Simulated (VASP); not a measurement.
These are optB88-vdW, VASP's PBE PAW potentials (set 64) (plane waves; VASP) values and carry that method's errors.

A VASP calculation is set up with these files.

POSCAR:
```
ZrS2
1
    3.6801792113     0.0000000000     0.0000000000
   -1.8400896056     3.1871287100     0.0000000000
    0.0000000000     0.0000000000     5.8262105308
Zr S
1 2
Direct
  0.0000000000   0.0000000000   0.0000000000
  0.3333330000   0.6666670000   0.2500000000
  0.6666670000   0.3333330000   0.7500000000
```

**INCAR**
```
PARAM1 = 0.1833333333
NSW = 20   # most ionic steps
LCHARG = .FALSE.
ALGO = Fast
GGA = BO
NELM = 100
PARAM2 = 0.22
LASPH = .TRUE.   # aspherical one-centre terms
LREAL = .FALSE.
SIGMA = 0.05   # width (eV)
EDIFFG = -0.03   # ionic stop
ENCUT = 400   # plane-wave cut-off (eV)
AGGAC = 0.0
PREC = Normal
ISMEAR = 0
LMAXMIX = 4
IBRION = 2   # conjugate gradients
NELMIN = 4
LWAVE = .FALSE.
SYSTEM = ZrS2
ISIF = 2   # forces and stress, cell fixed
LUSE_VDW = .TRUE.
EDIFF = 1E-5
```

File KPOINTS:
```
K-points
0
Gamma
  9 9 5
```

POTCAR, in this order: Zr_sv S (PBE.64 set). Program: vasp_std.

Output of the run:

File OUTCAR:
```
 ion  position               nearest neighbor table
   1  0.000  0.000  0.000-   2 2.58   3 2.58   3 2.58   2 2.58   3 2.58   2 2.58
   2  0.333  0.667  0.250-   1 2.58   1 2.58   1 2.58
   3  0.667  0.333  0.750-   1 2.58   1 2.58   1 2.58
  LATTYP: Found a hexagonal cell.
 ALAT       =     3.6801792113
 C/A-ratio  =     1.5831322868
 Subroutine PRICEL returns:
 Original cell was already a primitive cell.
 Subroutine GETGRP returns: Found 12 space group operations
The static configuration has the point symmetry D_3d.
The dynamic configuration has the point symmetry D_3d.
 Subroutine INISYM returns: Found 12 space group operations
 Subroutine IBZKPT returns following result:
 Found     50 irreducible k-points:

 Following reciprocal coordinates:
            Coordinates               Weight
  0.000000  0.000000  0.000000      1.000000
  0.111111  0.000000  0.000000      6.000000
  0.222222  0.000000  0.000000      6.000000
  0.333333  0.000000  0.000000      6.000000
  0.444444  0.000000  0.000000      6.000000
  0.111111  0.111111  0.000000      6.000000
  0.222222  0.111111  0.000000     12.000000
  0.333333  0.111111  0.000000     12.000000
  0.444444  0.111111  0.000000      6.000000
  0.222222  0.222222  0.000000      6.000000
  0.333333  0.222222  0.000000     12.000000
  0.333333  0.333333  0.000000      2.000000
  0.000000  0.000000  0.200000      2.000000
  0.111111  0.000000  0.200000      6.000000
  0.000000  0.111111  0.200000      6.000000
  0.222222  0.000000  0.200000      6.000000
  0.000000  0.222222  0.200000      6.000000
  0.333333  0.000000  0.200000      6.000000
  0.000000  0.333333  0.200000      6.000000
  0.444444  0.000000  0.200000      6.000000
  0.000000  0.444444  0.200000      6.000000
  0.111111  0.111111  0.200000     12.000000
...
```

**OSZICAR**
```
       N       E                     dE             d eps       ncg     rms          rms(c)
DAV:   1     0.155576062892E+03    0.15558E+03   -0.10620E+04  1608   0.113E+03
DAV:   2    -0.101282204574E+02   -0.16570E+03   -0.16402E+03  2152   0.286E+02
DAV:   3    -0.179709294917E+02   -0.78427E+01   -0.78314E+01  2800   0.604E+01
DAV:   4    -0.181150336441E+02   -0.14410E+00   -0.14407E+00  2264   0.733E+00
DAV:   5    -0.181195527830E+02   -0.45191E-02   -0.45191E-02  2624   0.966E-01    0.157E+01
RMM:   6    -0.157504997993E+02    0.23691E+01   -0.59074E+00  1732   0.133E+01    0.736E+00
RMM:   7    -0.158392467802E+02   -0.88747E-01   -0.25975E+00  2009   0.742E+00    0.405E+00
RMM:   8    -0.158691349853E+02   -0.29888E-01   -0.63561E-01  1810   0.505E+00    0.184E+00
RMM:   9    -0.158325951171E+02    0.36540E-01   -0.39227E-01  1947   0.372E+00    0.887E-01
RMM:  10    -0.158281429772E+02    0.44521E-02   -0.95276E-02  2138   0.175E+00    0.517E-01
RMM:  11    -0.158312650418E+02   -0.31221E-02   -0.39507E-02  2378   0.805E-01    0.429E-01
RMM:  12    -0.158342051076E+02   -0.29401E-02   -0.13764E-02  2323   0.500E-01    0.680E-01
RMM:  13    -0.158311123232E+02    0.30928E-02   -0.15183E-02  2027   0.886E-01    0.142E-01
RMM:  14    -0.158312498822E+02   -0.13756E-03   -0.24260E-03  2206   0.382E-01    0.397E-02
RMM:  15    -0.158313208094E+02   -0.70927E-04   -0.84389E-04  2336   0.163E-01    0.388E-02
RMM:  16    -0.158313794165E+02   -0.58607E-04   -0.26358E-04  2073   0.892E-02    0.609E-02
RMM:  17    -0.158313474638E+02    0.31953E-04   -0.19735E-04  2017   0.887E-02    0.136E-02
RMM:  18    -0.158313546719E+02   -0.72081E-05   -0.10872E-04  1866   0.503E-02    0.996E-03
RMM:  19    -0.158313565112E+02   -0.18393E-05   -0.17757E-05  1287   0.285E-02
   1 F= -.15831357E+02 E0= -.15831357E+02  d E =-.158314E+02
```

**OUTCAR**
```
------------------------ aborting loop because EDIFF is reached ----------------------------------------
  FORCE on cell =-STRESS in cart. coord.  units (eV):
  Direction    XX          YY          ZZ          XY          YZ          ZX
  --------------------------------------------------------------------------------------
  Total       -0.0798955     -0.0798955      0.0329499     -0.0000000      0.0000000     -0.0000000
  in kB       -1.8731748     -1.8731749      0.7725202     -0.0000000      0.0000000     -0.0000000
  external PRESSURE =      -0.9912765 kB  Pullay stress =       0.0000000 kB
  volume of cell :       68.34
      direct lattice vectors                 reciprocal lattice vectors
     3.680179211  0.000000000  0.000000000     0.271725898  0.156881019  0.000000000
    -1.840089606  3.187128710  0.000000000     0.000000000  0.313762038  0.000000000
     0.000000000  0.000000000  5.826210531     0.000000000  0.000000000  0.171638151
 POSITION                                       TOTAL-FORCE (eV/Angst)
 -----------------------------------------------------------------------------------
      0.00000      0.00000      0.00000         0.000000      0.000000      0.000000
     -0.00000      2.12475      1.45655         0.000000     -0.000000     -0.015092
      1.84009      1.06238      4.36966        -0.000000      0.000000      0.015092
 -----------------------------------------------------------------------------------
    total drift:                                0.000000      0.000000      0.000000
  FREE ENERGIE OF THE ION-ELECTRON SYSTEM (eV)
  ---------------------------------------------------
  free  energy   TOTEN  =       -15.8313565112 eV

  energy  without entropy=      -15.8313565112  energy(sigma->0) =      -15.83135651

 reached required accuracy - stopping structural energy minimisation
```
(Selected blocks of OUTCAR.)

The compound is ZrS2 in the 1T layered structure. It was relaxed first.
